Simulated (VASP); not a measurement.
Computed with TPSS meta-GGA, VASP's PBE PAW potentials (set 64) (plane waves; VASP).

The input files of a VASP run:

**POSCAR**
```
Gd
1.0
  1.8273821981  -3.1651185961   0.0000000000
  1.8273821981   3.1651185961   0.0000000000
  0.0000000000   0.0000000000   5.7210826056
Gd
2
Cartesian
  1.8273821981   1.0550416421   1.4302706514
  1.8273821981  -1.0550416421   4.2908119542
```

### INCAR
```
! general
SYSTEM   =  Gd
PREC     =  Accurate
ENCUT    =  520
LREAL    =  F
LASPH    =  T

! electronic loop
EDIFF    =  1E-7
NELM     =  100
ALGO     =  Normal
LMAXMIX  =  6
LMIXTAU  =  T

! smearing
ISMEAR   =  1
SIGMA    =  0.1

! functional
METAGGA  =  TPSS

! ions
IBRION   =  2
NSW      =  30
ISIF     =  4
EDIFFG   =  -0.01

! output
LWAVE    =  F
LCHARG   =  F
```

File KPOINTS:
```
Automatic mesh
0
G
12 12 7
```

POTCAR, in this order: Gd_3 (PBE.64 set). Program: vasp_std.

Output of the run:

### OUTCAR
```
 ion  position               nearest neighbor table
   1  0.333  0.667  0.250-   2 3.55   2 3.55   2 3.55   2 3.55   2 3.55   2 3.55
   2  0.667  0.333  0.750-   1 3.55   1 3.55   1 3.55   1 3.55   1 3.55   1 3.55
  LATTYP: Found a hexagonal cell.
 ALAT       =     3.6547642093
 C/A-ratio  =     1.5653766640
 Subroutine PRICEL returns:
 Original cell was already a primitive cell.
 Subroutine GETGRP returns: Found 24 space group operations
The static configuration has the point symmetry D_3d.
 The point group associated with its full space group is D_6h.
The dynamic configuration has the point symmetry D_3d.
 Subroutine INISYM returns: Found 24 space group operations
 Subroutine IBZKPT returns following result:
 Found     76 irreducible k-points:

 Following reciprocal coordinates:
            Coordinates               Weight
  0.000000  0.000000  0.000000      1.000000
  0.083333  0.000000  0.000000      6.000000
  0.166667  0.000000  0.000000      6.000000
  0.250000  0.000000  0.000000      6.000000
  0.333333  0.000000  0.000000      6.000000
  0.416667  0.000000  0.000000      6.000000
  0.500000  0.000000  0.000000      3.000000
  0.083333  0.083333  0.000000      6.000000
  0.166667  0.083333  0.000000     12.000000
  0.250000  0.083333  0.000000     12.000000
  0.333333  0.083333  0.000000     12.000000
  0.416667  0.083333  0.000000     12.000000
  0.166667  0.166667  0.000000      6.000000
  0.250000  0.166667  0.000000     12.000000
  0.333333  0.166667  0.000000     12.000000
  0.416667  0.166667  0.000000      6.000000
  0.250000  0.250000  0.000000      6.000000
  0.333333  0.250000  0.000000     12.000000
  0.333333  0.333333  0.000000      2.000000
  0.000000  0.000000  0.142857      2.000000
  0.083333  0.000000  0.142857     12.000000
  0.166667  0.000000  0.142857     12.000000
  0.250000  0.000000  0.142857     12.000000
  0.333333  0.000000  0.142857     12.000000
  0.416667  0.000000  0.142857     12.000000
  0.500000  0.000000  0.142857      6.000000
  0.083333  0.083333  0.142857     12.000000
  0.166667  0.083333  0.142857     24.000000
  0.250000  0.083333  0.142857     24.000000
  0.333333  0.083333  0.142857     24.000000
  0.416667  0.083333  0.142857     24.000000
  0.166667  0.166667  0.142857     12.000000
  0.250000  0.166667  0.142857     24.000000
  0.333333  0.166667  0.142857     24.000000
  0.416667  0.166667  0.142857     12.000000
  0.250000  0.250000  0.142857     12.000000
  0.333333  0.250000  0.142857     24.000000
  0.333333  0.333333  0.142857      4.000000
  0.000000  0.000000  0.285714      2.000000
  0.083333  0.000000  0.285714     12.000000
   k-points           NKPTS =     76   k-points in BZ     NKDIM =     76   number of bands    NBANDS=     13
   number of dos      NEDOS =    301   number of ions     NIONS =      2
   total plane-waves  NPLWV =  37632
   dimension x,y,z NGX =    28 NGY =   28 NGZ =   48
   dimension x,y,z NGXF=    56 NGYF=   56 NGZF=   96
   ions per type =               2
   PREC   = accura    normal or accurate (medium, high low for compatibility)
   ISTART =      0    job   : 0-new  1-cont  2-samecut
   ICHARG =      2    charge: 1-file 2-atom 10-const
   ISPIN  =      1    spin polarized calculation?
   LNONCOLLINEAR =      F non collinear calculations
   LSORBIT =      F    spin-orbit coupling
   INIWAV =      1    electr: 0-lowe 1-rand  2-diag
   ENCUT  =  520.0 eV  38.22 Ry    6.18 a.u.   6.80  6.80 10.64*2*pi/ulx,y,z
   NELM   =    100;   NELMIN=  2; NELMDL= -5     # of ELM steps
   EDIFF  = 0.1E-06   stopping-criterion for ELM
   LREAL  =      F    real-space projection
...
```

File OSZICAR:
```
       N       E                     dE             d eps       ncg     rms          rms(c)
DAV:   1     0.479276104961E+02    0.47928E+02   -0.10427E+04  1976   0.149E+03
DAV:   2    -0.104338809919E+02   -0.58361E+02   -0.57272E+02  2166   0.310E+02
DAV:   3    -0.134618927531E+02   -0.30280E+01   -0.28840E+01  2902   0.401E+01
DAV:   4    -0.135531422103E+02   -0.91249E-01   -0.89929E-01  2753   0.676E+00
DAV:   5    -0.135568973311E+02   -0.37551E-02   -0.37488E-02  3098   0.103E+00    0.265E+01
DAV:   6     0.351591871618E+02    0.48716E+02   -0.38907E+03  1981   0.322E+04    0.173E+01
DAV:   7     0.407002699196E+03    0.37184E+03   -0.77263E+01  2554   0.532E+03    0.472E+00
DAV:   8    -0.181602199459E+02   -0.42516E+03   -0.11187E+01  1976   0.466E+01    0.465E+00
DAV:   9    -0.179310803302E+02    0.22914E+00   -0.79404E-02  2461   0.278E+00    0.474E+00
DAV:  10    -0.181187230839E+02   -0.18764E+00   -0.26874E-02  2171   0.135E+00    0.559E+00
DAV:  11    -0.181534654053E+02   -0.34742E-01   -0.69229E-02  2006   0.242E+00    0.150E+00
DAV:  12    -0.181512497059E+02    0.22157E-02   -0.48216E-03  2491   0.562E-01    0.118E+00
DAV:  13    -0.181498981338E+02    0.13516E-02   -0.14872E-02  2031   0.849E-01    0.707E-01
DAV:  14    -0.181401035081E+02    0.97946E-02   -0.14376E-02  1986   0.937E-01    0.163E+00
DAV:  15    -0.181575983686E+02   -0.17495E-01   -0.77850E-03  1986   0.102E+00    0.293E-01
DAV:  16    -0.181594043847E+02   -0.18060E-02   -0.31510E-03  2056   0.437E-01    0.611E-01
DAV:  17    -0.181582724981E+02    0.11319E-02   -0.60339E-04  2156   0.235E-01    0.563E-01
DAV:  18    -0.181590484598E+02   -0.77596E-03   -0.22544E-04  2056   0.164E-01    0.305E-01
DAV:  19    -0.181590165620E+02    0.31898E-04   -0.84495E-05  2336   0.909E-02    0.258E-01
DAV:  20    -0.181589608101E+02    0.55752E-04   -0.14085E-04  2026   0.783E-02    0.848E-02
DAV:  21    -0.181589576557E+02    0.31545E-05   -0.27417E-05  2376   0.402E-02    0.356E-02
DAV:  22    -0.181589579067E+02   -0.25100E-06   -0.21636E-06  2406   0.116E-02    0.119E-02
DAV:  23    -0.181589583262E+02   -0.41957E-06   -0.17140E-06  2096   0.937E-03    0.231E-03
DAV:  24    -0.181589591002E+02   -0.77395E-06   -0.33037E-07  2081   0.567E-03    0.248E-03
DAV:  25    -0.181589593136E+02   -0.21340E-06   -0.68617E-08  1203   0.213E-03    0.598E-04
DAV:  26    -0.181589592799E+02    0.33650E-07   -0.94827E-09  1103   0.973E-04
   1 F= -.18158959E+02 E0= -.18158740E+02  d E =-.181590E+02
       N       E                     dE             d eps       ncg     rms          rms(c)
DAV:   1    -0.181592571110E+02   -0.29780E-03   -0.11496E-02  1996   0.783E-01    0.661E-02
DAV:   2    -0.181591015416E+02    0.15557E-03   -0.18897E-04  2311   0.113E-01    0.412E-02
DAV:   3    -0.181590564356E+02    0.45106E-04   -0.91097E-05  2430   0.759E-02    0.242E-02
DAV:   4    -0.181590484072E+02    0.80284E-05   -0.17057E-05  2462   0.356E-02    0.692E-03
DAV:   5    -0.181590524378E+02   -0.40305E-05   -0.12702E-05  1996   0.403E-02    0.520E-03
DAV:   6    -0.181590551530E+02   -0.27152E-05   -0.35580E-06  1996   0.186E-02    0.290E-03
DAV:   7    -0.181590560340E+02   -0.88100E-06   -0.67750E-07  2066   0.695E-03    0.529E-04
DAV:   8    -0.181590561764E+02   -0.14243E-06   -0.26180E-08  1058   0.122E-03    0.181E-04
DAV:   9    -0.181590561671E+02    0.93196E-08   -0.42888E-09  1033   0.519E-04
   2 F= -.18159056E+02 E0= -.18158777E+02  d E =-.968872E-04
       N       E                     dE             d eps       ncg     rms          rms(c)
DAV:   1    -0.181592847907E+02   -0.22861E-03   -0.11410E-02  1986   0.780E-01    0.660E-02
DAV:   2    -0.181591295771E+02    0.15521E-03   -0.18819E-04  2306   0.113E-01    0.413E-02
DAV:   3    -0.181590849174E+02    0.44660E-04   -0.89879E-05  2420   0.752E-02    0.246E-02
DAV:   4    -0.181590769442E+02    0.79732E-05   -0.16786E-05  2473   0.352E-02    0.693E-03
DAV:   5    -0.181590809225E+02   -0.39783E-05   -0.12470E-05  1981   0.400E-02    0.518E-03
DAV:   6    -0.181590835635E+02   -0.26410E-05   -0.34223E-06  1986   0.183E-02    0.296E-03
DAV:   7    -0.181590844050E+02   -0.84143E-06   -0.65348E-07  2066   0.683E-03    0.563E-04
DAV:   8    -0.181590845477E+02   -0.14271E-06   -0.27522E-08  1028   0.124E-03    0.177E-04
DAV:   9    -0.181590845406E+02    0.71300E-08   -0.43455E-09  1003   0.530E-04
   3 F= -.18159085E+02 E0= -.18158746E+02  d E =-.125261E-03
```

OUTCAR:
```
------------------------ aborting loop because EDIFF is reached ----------------------------------------
  FORCE on cell =-STRESS in cart. coord.  units (eV):
  Direction    XX          YY          ZZ          XY          YZ          ZX
  --------------------------------------------------------------------------------------
  Total       -0.5136176     -0.5136175     -0.5168817     -0.0000000      0.0000000     -0.0000000
  in kB      -12.4343445    -12.4343429    -12.5133670     -0.0000000      0.0000000     -0.0000000
  external PRESSURE =     -12.4606848 kB  Pullay stress =       0.0000000 kB
  volume of cell :       66.18
      direct lattice vectors                 reciprocal lattice vectors
     1.824728481 -3.160522235  0.000000000     0.274013370 -0.158201703  0.000000000
     1.824728481  3.160522235  0.000000000     0.274013370  0.158201703 -0.000000000
     0.000000000  0.000000000  5.737735117     0.000000000  0.000000000  0.174284797
 POSITION                                       TOTAL-FORCE (eV/Angst)
 -----------------------------------------------------------------------------------
      1.82473      1.05351      1.43443        -0.000000     -0.000000      0.000000
      1.82473     -1.05351      4.30330         0.000000      0.000000      0.000000
 -----------------------------------------------------------------------------------
    total drift:                                0.000000      0.000116     -0.000011
  FREE ENERGIE OF THE ION-ELECTRON SYSTEM (eV)
  ---------------------------------------------------
  free  energy   TOTEN  =       -18.1590845406 eV

  energy  without entropy=      -18.1580682831  energy(sigma->0) =      -18.15874579

 reached required accuracy - stopping structural energy minimisation
```
(Selected blocks of OUTCAR.)

**CONTCAR**
```
Gd
   1.00000000000000
     1.8247284809566235   -3.1605222347322846    0.0000000000000000
     1.8247284809566235    3.1605222347322846    0.0000000000000000
     0.0000000000000000    0.0000000000000000    5.7377351172258830
  Gd
     2
Direct
     0.3333330000000032    0.6666669999999968    0.2500000000000000
     0.6666669999999968    0.3333330000000032    0.7500000000000000
```

The 4f electrons are frozen in the core of the lanthanide potential, so 4f levels and their magnetism are missing. The run isn't spin-polarised, though real Gd is a ferromagnetic metal at low temperature.

The crystal is elemental Gd in the hcp structure. This cell is one point of a volume scan, at 1.03 of the reference volume. Symmetry was kept, so distortions that lower it aren't found.
